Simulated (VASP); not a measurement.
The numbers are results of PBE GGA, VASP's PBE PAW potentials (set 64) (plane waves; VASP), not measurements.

A VASP calculation is set up with these files.

File KPOINTS:
```
kpoints
0
gamma
10 10 9
0 0 0
```

POSCAR:
```
TiB2
1
    1.5276560000    -2.6027400000     0.0000000000
    1.5276560000     2.6027400000     0.0000000000
    0.0000000000     0.0000000000     3.1789610000
Ti B
1 2
Direct
  0.0000000000   0.0000000000   0.0000000000
  0.3333330000   0.6666670000   0.5000000000
  0.6855250000   0.3521910000   0.5000000000
```

### INCAR
```
# general
SYSTEM  = TiB2
PREC    = Accurate
ENCUT   = 520
LREAL   = .False.
LASPH   = .True.

# electronic loop
EDIFF   = 1E-6
NELM    = 100
ALGO    = Normal
LMAXMIX = 4

# smearing
ISMEAR  = 1
SIGMA   = 0.1

# functional
GGA     = PE

# ions
ISIF    = 2

# output
LWAVE   = .False.
LCHARG  = .False.
```

POTCAR, in this order: Ti_sv B (PBE.64 set). Program: vasp_std.

What will the output report for the number of irreducible k-points (NKPTS), number of bands (NBANDS), largest plane-wave count, number of space-group operations, FFT grid (NGX, NGY, NGZ)?

```
Item                                           Value
--------------------------------------  ------------
number of irreducible k-points (NKPTS)           260
number of bands (NBANDS)                          13
largest plane-wave count                         693
number of space-group operations                   2
FFT grid (NGX, NGY, NGZ)                24 × 24 × 24
```

The compound is TiB2 in the AlB2 type structure. The cell was not relaxed at this level, atoms are displaced from their ideal sites.
